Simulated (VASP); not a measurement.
# SiC₆₂: zero-field splitting by spin-spin coupling

SiC₆₂, defect, 63 atoms in the cell. PBE, spin-spin zero-field splitting; PAW potentials C, Si (PBE set).

Spin moment (muB): 2.

## Input

INCAR.step1:
```
SYSTEM = SiC62
PREC = Normal ; ENCUT = 400
EDIFF = 1E-6 ; NELM = 200
ALGO = Normal ; ISMEAR = 0
SIGMA = 0.01 ; LREAL = Auto
LASPH = .TRUE. ; LMAXMIX = 4
LORBIT = 11 ; LWAVE = .TRUE.
LCHARG = .FALSE. ; GGA = PE
ISYM = 0 ; ISPIN = 2
MAGMOM = 0.0317 0.0317 0.0317 0.0317 0.0317 0.0317 0.0317 0.0317 0.0317 0.0317 0.0317 0.0317 0.0317 0.0317 0.0317 0.0317 0.0317 0.0317 0.0317 0.0317 0.0317 0.0317 0.0317 0.0317 0.0317 0.0317 0.0317 0.0317 0.0317 0.0317 0.0317 0.0317 0.0317 0.0317 0.0317 0.0317 0.0317 0.0317 0.0317 0.0317 0.0317 0.0317 0.0317 0.0317 0.0317 0.0317 0.0317 0.0317 0.0317 0.0317 0.0317 0.0317 0.0317 0.0317 0.0317 0.0317 0.0317 0.0317 0.0317 0.0317 0.0317 0.0317 0.0317 ; NBANDS = 150
IBRION = 2 ; NSW = 80
EDIFFG = -0.01 ; NUPDOWN = 2
```

INCAR.step2, as INCAR.step1 but for:
```
- LREAL = Auto
- LASPH = .TRUE.
- LWAVE = .TRUE.
- LCHARG = .FALSE.
- ISYM = 0
- IBRION = 2
- NSW = 80
- EDIFFG = -0.01
+ ISYM = 3
+ LASPH = .True.
+ LCHARG = .False.
+ LDMATRIX = .True.
+ LREAL = .False.
+ LWAVE = .False.
+ PRECFOCK = Fast
```

KPOINTS:
```
k-points
0
Gamma
  1 1 1
```

POSCAR.step1:
```
SiC62
1.0
    7.1400000000      0.0000000000      0.0000000000
    0.0000000000      7.1400000000      0.0000000000
    0.0000000000      0.0000000000      7.1400000000
C Si
62 1
Direct
    0.0001288000      0.2493904600      0.2498826600
    0.1234809500      0.3744766600      0.3781940600
    0.2499025300     -0.0003342600      0.2507456200
    0.3759917700      0.1234401000      0.3747098600
    0.2512861000      0.2503779200      0.0001708000
    0.3771765000      0.3740507400      0.1251158900
   -0.0007283700      0.0020872700      0.4972663000
    0.1240614300      0.1242588800      0.6259293300
    0.0008491300      0.2519540500      0.7477954700
    0.1260510900      0.3745892400      0.8740677500
    0.2507557000     -0.0012887100      0.7470911600
    0.3744814900      0.1229022800      0.8740911500
    0.2505203800      0.2504369700      0.5022225500
    0.3747203700      0.3728524800      0.6239410400
   -0.0012876500      0.4982943600      0.0006097600
    0.1240963100      0.6222305700      0.1259760800
   -0.0001560600      0.7504997700      0.2501480700
    0.1258846700      0.8750532500      0.3767313800
    0.2505952100      0.5005491100      0.2505740400
    0.3729598900      0.6247694200      0.3746368100
    0.2502906800      0.7480970700      0.0022886800
    0.3751462000      0.8733034800      0.1226066000
   -0.0003939600      0.4998744000      0.4989939900
    0.1251290100      0.6241019900      0.6257726300
   -0.0010147600      0.7499460800      0.7513709200
    0.1286017800      0.8735887400      0.8743494300
    0.2488237600      0.5010985000      0.7483920200
    0.3743216300      0.6249585400      0.8736293000
    0.2486592100      0.7493338600      0.4970582100
    0.3729755200      0.8744215200      0.6252076100
    0.4997398300     -0.0024845500     -0.0006495600
    0.6261182600      0.1257785200      0.1248897100
    0.4987571900      0.2508840600      0.2491891800
    0.6233624000      0.3738764900      0.3770284900
    0.7503083800      0.0016236000      0.2493286600
    0.8763139300      0.1241575600      0.3747795100
    0.7534822800      0.2510744400     -0.0007019200
    0.8748812100      0.3754569000      0.1266953200
    0.4993149400     -0.0024388200      0.4996083400
    0.6250215500      0.1251534100      0.6268441000
    0.5004435400      0.2511385400      0.7484578200
    0.6262155500      0.3779358800      0.8760825100
    0.7503551200      0.0002156700      0.7525030000
    0.8737014300      0.1248443900      0.8756445500
    0.7510420200      0.2493875000      0.5004304200
    0.8746107500      0.3751687300      0.6248150000
    0.4984011300      0.4999704300      0.0012285000
    0.6236456300      0.6246623400      0.1259310600
    0.4985015900      0.7502558000      0.2485152200
    0.6265891200      0.8782392500      0.3778322900
    0.7496930200      0.5010366900      0.2501694600
    0.8751430100      0.6271677300      0.3731524100
    0.7514780000      0.7499314100      0.0019727500
    0.8752622300      0.8740578800      0.1253881500
    0.5010307700      0.5000500900      0.5006835300
    0.6242693600      0.6220113700      0.6262605400
    0.5009792200      0.7502075300      0.7500958100
    0.6264513900      0.8743597900      0.8740104600
    0.7497359200      0.5016654000      0.7480572600
    0.8766692300      0.6241046900      0.8734583400
    0.7517647900      0.7498643000      0.4981789400
    0.8744975700      0.8763040000      0.6266695700
    0.0619018200      0.0630690800      0.0635001200
```

Commands (each step's output is kept before the next begins):
```
cat potpaw_PBE.64/C/POTCAR potpaw_PBE.64/Si/POTCAR > POTCAR
cp INCAR.step1 INCAR
cp POSCAR.step1 POSCAR
mpirun -np 4 vasp_gam > vasp.out
cp CONTCAR POSCAR
rm WAVECAR CHG
cp INCAR.step2 INCAR
mpirun -np 4 vasp_gam > vasp.out
```

## Result

- D (MHz): 893
- D (cm^-1): 0.030
- E (MHz): 0

Limits: The spin-orbit part of D isn't included; other total spins weren't compared; the defect repeats every 7.1 Å, so neighbours still act on it; the spin is spread over the host, so D depends on the cell.

VASP 6.6.1 took 580 s on 4 cores (Intel Xeon Platinum 8259CL @ 2.50GHz (Skylake/Cascade Lake)), a shared host.
